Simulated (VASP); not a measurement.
Consider the following.

```xyz
2
Lattice="1.4966 -2.5921 0.0000 1.4966 2.5921 0.0000 0.0000 0.0000 5.8510" Properties=species:S:1:pos:R:3 pbc="T T T"
Cd     1.4966     0.8640     1.4628
Cd     1.4966    -0.8640     4.3883
```

Level of theory: PBE GGA, VASP's PBE PAW potentials (set 64) (plane waves; VASP). Numerical set-up: 480 eV cut-off, 18×18×8 Γ-centred mesh, first-order Methfessel-Paxton smearing of 0.10 eV, potentials Cd.

Each row applies one change to this cell, which was relaxed at other settings and keeps the small stress of the first row; at a fixed cut-off the stress holds a Pulay part, so it need not integrate to ΔE exactly. Stress is in GPa, positive when the cell is compressed.

```json
[
 {"change": "none", "ΔE (meV/atom)": "0.0", "σxx": "1.09", "σyy": "1.09", "σzz": "0.30", "largest shear component, with its sign (GPa)": "0.00", "largest force (eV/Å)": "0.000"},
 {"change": "isotropic strain of +0.5 %", "ΔE (meV/atom)": "-1.1", "σxx": "0.23", "σyy": "0.23", "σzz": "-0.16", "largest shear component, with its sign (GPa)": "0.00", "largest force (eV/Å)": "0.000"},
 {"change": "isotropic strain of -0.5 %", "ΔE (meV/atom)": "(withheld)", "σxx": "(withheld)", "σyy": "(withheld)", "σzz": "(withheld)", "largest shear component, with its sign (GPa)": "(withheld)", "largest force (eV/Å)": "(withheld)"},
 {"change": "isotropic strain of +1.0 %", "ΔE (meV/atom)": "-0.7", "σxx": "-0.53", "σyy": "-0.53", "σzz": "-0.60", "largest shear component, with its sign (GPa)": "0.00", "largest force (eV/Å)": "0.000"},
 {"change": "isotropic strain of -1.0 %", "ΔE (meV/atom)": "7.2", "σxx": "3.11", "σyy": "3.11", "σzz": "1.32", "largest shear component, with its sign (GPa)": "0.00", "largest force (eV/Å)": "0.000"},
 {"change": "isotropic strain of +1.5 %", "ΔE (meV/atom)": "1.0", "σxx": "-1.20", "σyy": "-1.20", "σzz": "-1.02", "largest shear component, with its sign (GPa)": "0.00", "largest force (eV/Å)": "0.000"},
 {"change": "isotropic strain of -1.5 %", "ΔE (meV/atom)": "13.5", "σxx": "4.27", "σyy": "4.27", "σzz": "1.89", "largest shear component, with its sign (GPa)": "0.00", "largest force (eV/Å)": "0.000"},
 {"change": "isotropic strain of +2.0 %", "ΔE (meV/atom)": "4.0", "σxx": "-1.77", "σyy": "-1.77", "σzz": "-1.42", "largest shear component, with its sign (GPa)": "0.00", "largest force (eV/Å)": "0.000"},
 {"change": "isotropic strain of -2.0 %", "ΔE (meV/atom)": "21.8", "σxx": "5.53", "σyy": "5.53", "σzz": "2.52", "largest shear component, with its sign (GPa)": "0.00", "largest force (eV/Å)": "0.000"},
 {"change": "isotropic strain of +2.5 %", "ΔE (meV/atom)": "8.1", "σxx": "-2.26", "σyy": "-2.26", "σzz": "-1.82", "largest shear component, with its sign (GPa)": "0.00", "largest force (eV/Å)": "0.000"},
 {"change": "isotropic strain of -2.5 %", "ΔE (meV/atom)": "(withheld)", "σxx": "(withheld)", "σyy": "(withheld)", "σzz": "(withheld)", "largest shear component, with its sign (GPa)": "(withheld)", "largest force (eV/Å)": "(withheld)"},
 {"change": "isotropic strain of +3.0 %", "ΔE (meV/atom)": "13.1", "σxx": "-2.69", "σyy": "-2.69", "σzz": "-2.18", "largest shear component, with its sign (GPa)": "0.00", "largest force (eV/Å)": "0.000"},
 {"change": "isotropic strain of -3.0 %", "ΔE (meV/atom)": "45.1", "σxx": "8.40", "σyy": "8.40", "σzz": "3.94", "largest shear component, with its sign (GPa)": "0.00", "largest force (eV/Å)": "0.000"}
]
```

Task: Fill in the missing entries.

Result: 
- isotropic strain of -0.5 %, ΔE (meV/atom): 2.7
- isotropic strain of -0.5 %, σxx: 2.05
- isotropic strain of -0.5 %, σyy: 2.05
- isotropic strain of -0.5 %, σzz: 0.79
- isotropic strain of -0.5 %, largest shear component, with its sign (GPa): 0.00
- isotropic strain of -0.5 %, largest force (eV/Å): 0.000
- isotropic strain of -2.5 %, ΔE (meV/atom): 32.3
- isotropic strain of -2.5 %, σxx: 6.91
- isotropic strain of -2.5 %, σyy: 6.91
- isotropic strain of -2.5 %, σzz: 3.20
- isotropic strain of -2.5 %, largest shear component, with its sign (GPa): 0.00
- isotropic strain of -2.5 %, largest force (eV/Å): 0.000

Failed runs are left out, and for metals the shear rows, which the mesh's noise covers.

The compound is Cd in the hcp structure.
